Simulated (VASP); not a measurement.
A VASP calculation is set up with these files.

File POSCAR:
```
TlCl
1
    3.8400000000     0.0000000000     0.0000000000
    0.0000000000     3.8400000000     0.0000000000
    0.0000000000     0.0000000000     3.8400000000
Tl Cl
1 1
Direct
  0.0000000000   0.0000000000   0.0000000000
  0.5000000000   0.5000000000   0.5000000000
```

### KPOINTS
```
Automatic mesh
0
Gamma
5 5 5
0 0 0
```

**INCAR**
```
SYSTEM = TlCl
PREC = Accurate
ENCUT = 400
EDIFF = 1E-6
NELM = 100
ALGO = Normal
LREAL = .FALSE.
LASPH = .TRUE.
ISMEAR = 0
SIGMA = 0.05
GGA = PE
LMAXMIX = 4
LWAVE = .FALSE.
LCHARG = .FALSE.
ISIF = 2
NBANDS = 9
```

POTCAR, in this order: Tl_d Cl (PBE.64 set). Program: vasp_std.

The resulting files:

File standard output:
```
 POSCAR found type information on POSCAR TlCl
 POSCAR found :  2 types and       2 ions
 Reading from existing POTCAR
 Reading from existing POTCAR
 LDA part: xc-table for (Slater+PW92), standard interpolation

 -----------------------------------------------------------------------------
|                                                                             |
|     EEEEEEE  RRRRRR   RRRRRR   OOOOOOO  RRRRRR      ###     ###     ###     |
|     E        R     R  R     R  O     O  R     R     ###     ###     ###     |
|     E        R     R  R     R  O     O  R     R     ###     ###     ###     |
|     EEEEE    RRRRRR   RRRRRR   O     O  RRRRRR       #       #       #      |
|     E        R   R    R   R    O     O  R   R                               |
|     E        R    R   R    R   O     O  R    R      ###     ###     ###     |
|     EEEEEEE  R     R  R     R  OOOOOOO  R     R     ###     ###     ###     |
|                                                                             |
|     The number of bands is not sufficient to hold all electrons. I am       |
|     sorry, but this calculation does not make sense. If you want to         |
|     calculate only selected states, you need to set either EFERMI or        |
|     EREF. EREF specifies around which energy states are supposed to be      |
|     calculated.                                                             |
|     I found NBANDS = 9, NELECT = 20.                                        |
|                                                                             |
|       ---->  I REFUSE TO CONTINUE WITH THIS SICK JOB ... BYE!!! <----       |
|                                                                             |
 -----------------------------------------------------------------------------
```

Question: Read input and log: which fault does this run have?
A) LEPSILON was set with a meta-GGA
B) NBANDS is too small to hold all electrons
C) LDAUL, LDAUU and LDAUJ hold more entries than there are species
D) ENCUT is too low for a cell relaxation, so Pulay stress biases the volume

Answer: B, NBANDS is too small to hold all electrons. VASP stops with an error: The number of bands is not sufficient to hold all electrons. I am sorry, but this calculation does not make sense. If you want to calculate only selected states, you need to set either EFERMI or EREF. EREF specifies around which energy states are supposed to be calculated. I found NBANDS = 9, NELECT = 20. ----> I REFUSE TO CONTINUE WITH THIS SICK JOB ... BYE!!! <----

To mend it, remove NBANDS.

The mended run (PBE GGA, plane waves, VASP's PBE PAW potentials (set 64)) converges, and its OSZICAR ends with
```
   1 F= -.60070329E+01 E0= -.60070329E+01  d E =-.120936E-15
```

The compound is TlCl in the CsCl type structure. The cell was not relaxed at this level.
